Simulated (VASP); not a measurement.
All values below come from LDA (Ceperley-Alder, Perdew-Zunger), VASP's LDA PAW potentials (set 64) (plane waves; VASP).

VASP ran on this input.

### POSCAR
```
Sb
1
   -3.9592818263     3.9592818263     2.0245829498
    3.9592818263    -3.9592818263     2.0245829498
    3.9592818263     3.9592818263    -2.0245829498
Sb
4
Direct
  0.3486335770   0.1513664230   0.5000000000
  0.6513664230   0.8486335770   0.5000000000
  0.1513664230   0.6513664230   0.8027328459
  0.8486335770   0.3486335770   0.1972671541
```

File KPOINTS:
```
k-points along high-symmetry lines
11
Line-mode
Reciprocal
  0.000000   0.000000   0.000000 ! GAMMA
  0.000000   0.000000   0.500000 ! X

  0.000000   0.000000   0.500000 ! X
 -0.500000   0.500000   0.500000 ! M

 -0.500000   0.500000   0.500000 ! M
  0.000000   0.000000   0.000000 ! GAMMA

  0.000000   0.000000   0.000000 ! GAMMA
  0.313152   0.313152  -0.313152 ! Z

 -0.313152   0.686848   0.313152 ! Z_0
 -0.500000   0.500000   0.500000 ! M

  0.000000   0.000000   0.500000 ! X
  0.250000   0.250000   0.250000 ! P

  0.250000   0.250000   0.250000 ! P
  0.000000   0.500000   0.000000 ! N

  0.000000   0.500000   0.000000 ! N
  0.000000   0.000000   0.000000 ! GAMMA
```

### INCAR
```
SYSTEM = Sb
PREC = Accurate
ENCUT = 400
EDIFF = 1E-7
NELM = 100
ALGO = Normal
LREAL = .FALSE.
LASPH = .TRUE.
ISMEAR = 0
SIGMA = 0.05
LMAXMIX = 4
LWAVE = .FALSE.
LCHARG = .FALSE.
LORBIT = 11
ICHARG = 11
```

POTCAR, in this order: Sb (LDA.64 set). Program: vasp_std. Read from the step before: CHGCAR.

The run wrote:

**OSZICAR**
```
       N       E                     dE             d eps       ncg     rms          rms(c)
DAV:   1     0.949031094576E+02    0.94903E+02   -0.58672E+03  2464   0.909E+02
DAV:   2    -0.867405914877E+01   -0.10358E+03   -0.10029E+03  3222   0.169E+02
DAV:   3    -0.158423946267E+02   -0.71683E+01   -0.68700E+01  3206   0.496E+01
DAV:   4    -0.159671330403E+02   -0.12474E+00   -0.12421E+00  2934   0.729E+00
DAV:   5    -0.159698747518E+02   -0.27417E-02   -0.27408E-02  3624   0.119E+00
DAV:   6    -0.159699300405E+02   -0.55289E-04   -0.55288E-04  3050   0.130E-01
DAV:   7    -0.159699319732E+02   -0.19327E-05   -0.19327E-05  3796   0.205E-02
DAV:   8    -0.159699319908E+02   -0.17590E-07   -0.17529E-07  2520   0.146E-03
   1 F= -.15969932E+02 E0= -.15967544E+02  d E =-.477577E-02
```

### OUTCAR
```
 val. band max:        6.3336633008   @ k =   0.0000   0.0000   0.3000

 cond. band min:       6.3413605508   @ k =  -0.3000   0.3000   0.5000



 k-point     1 :       0.0000    0.0000    0.0000
  band No.  band energies     occupation
      1      -6.3979      2.00000
      2      -2.8620      2.00000
      3      -1.5979      2.00000
      4      -1.5979      2.00000
      5       1.4675      2.00000
      6       4.8356      2.00000
      7       5.1731      2.00000
      8       5.2127      2.00000
      9       5.2127      2.00000
     10       5.2761      2.00000
     11       5.2762      2.00000
     12       5.8327      2.00000
     13       8.9485      0.00000
     14       8.9485      0.00000

 k-point     2 :       0.0000    0.0000    0.0500
  band No.  band energies     occupation
      1      -6.3885      2.00000
      2      -2.9152      2.00000
      3      -1.5946      2.00000
      4      -1.5728      2.00000
      5       1.5130      2.00000
      6       4.6844      2.00000
      7       4.9765      2.00000
      8       5.1760      2.00000
      9       5.2752      2.00000
     10       5.3614      2.00000
     11       5.4958      2.00000
     12       5.8607      2.00000
     13       8.8992      0.00000
     14       8.9518      0.00000

 k-point     3 :       0.0000    0.0000    0.1000
  band No.  band energies     occupation
      1      -6.3606      2.00000
      2      -3.0575      2.00000
      3      -1.5850      2.00000
      4      -1.5113      2.00000
      5       1.6453      2.00000
      6       4.4346      2.00000
      7       4.7598      2.00000
      8       5.0835      2.00000
      9       5.2723      2.00000
     10       5.6024      2.00000
     11       5.7812      2.00000
     12       5.9268      2.00000
     13       8.8149      0.00000
     14       8.9667      0.00000

 k-point     4 :       0.0000    0.0000    0.1500
  band No.  band energies     occupation
      1      -6.3147      2.00000
...
```

This phase comes out as a metal: bands cross the Fermi level along the path, so the "val. band max" and "cond. band min" lines only give levels next to the Fermi level, not the edges of a gap.

The density is held fixed in this step, so its total energy and stress have no physical meaning. Unless said otherwise, spin-orbit coupling is left out, though it shifts the bands of the heavy elements here.

The structure comes from a computed database's Sb entry (I4/mcm); how it stands against other phases isn't given here. It was relaxed first.
